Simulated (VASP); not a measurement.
VASP runs on ScIn$_{3}$ (space group Pm-3m) share one base input (PBEsol GGA, plane waves, VASP's PBE PAW potentials (set 64)) and change the settings named in each case.

**POSCAR**
```
ScIn3
1
    4.4956900000     0.0000000000     0.0000000000
    0.0000000000     4.4956900000     0.0000000000
    0.0000000000     0.0000000000     4.4956900000
Sc In
1 3
Direct
  0.0000000000   0.0000000000   0.0000000000
  0.0000000000   0.5000000000   0.5000000000
  0.5000000000   0.0000000000   0.5000000000
  0.5000000000   0.5000000000   0.0000000000
```

KPOINTS:
```
Automatic mesh
0
Gamma
6 6 6
0 0 0
```

INCAR:
```
! general
SYSTEM   =  ScIn3
PREC     =  Accurate
ENCUT    =  300
LREAL    =  .FALSE.
LASPH    =  .TRUE.

! electronic loop
EDIFF    =  1E-6
NELM     =  100
ALGO     =  Normal
LMAXMIX  =  4

! smearing
ISMEAR   =  -1
SIGMA    =  0.1

! functional
GGA      =  PS

! ions
ISIF     =  2

! output
LWAVE    =  .FALSE.
LCHARG   =  .FALSE.
```

POTCAR, in this order: Sc_sv In_d (PBE.64 set). Program: vasp_std.

| change | E(σ→0) (eV/atom) | pressure (GPa) | −TS (eV) |
|---|---|---|---|
| base run | -4.2638 | -2.23 | -0.0519 |
| GGA removed, POTCAR Sc_sv In_d (LDA.64 set) | -4.4893 | -4.60 | -0.0524 |
| GGA_COMPAT = .FALSE., LNONCOLLINEAR = .TRUE., LSORBIT = .TRUE., MAGMOM = 0.0 0.0 0.0 0.0 0.0 0.0 0.0 0.0 0.0 0.0 0.0 0.0, program vasp_ncl | -4.2927 | [?] | [?] |
| KPOINTS 4×4×4 Γ-centred mesh | -4.2682 | [?] | [?] |

Problem. Some entries are withheld; supply them.

Solution. 
- KPOINTS 4×4×4 Γ-centred mesh, pressure (GPa): -1.76
- KPOINTS 4×4×4 Γ-centred mesh, −TS (eV): -0.0666
- GGA_COMPAT = .FALSE., LNONCOLLINEAR = .TRUE., LSORBIT = .TRUE., MAGMOM = 0.0 0.0 0.0 0.0 0.0 0.0 0.0 0.0 0.0 0.0 0.0 0.0, program vasp_ncl, pressure (GPa): -2.32
- GGA_COMPAT = .FALSE., LNONCOLLINEAR = .TRUE., LSORBIT = .TRUE., MAGMOM = 0.0 0.0 0.0 0.0 0.0 0.0 0.0 0.0 0.0 0.0 0.0 0.0, program vasp_ncl, −TS (eV): -0.0518

Energies of different potentials or functionals have different zeros.  Unless said otherwise, spin-orbit coupling is left out, though it shifts the bands of the heavy elements here. At 300 eV the pressure can carry a Pulay error.

Left out are runs that ran out of time, are held back, or changed the cell or the kind of run, fixed moments of cells without a moment, rows past the twelfth, gaps on odd meshes, pressures of charged cells and columns that move by less than the noise.

The structure comes from a computed database's ScIn3 entry (Pm-3m); how it stands against other phases isn't given here. The cell was not relaxed at this level.
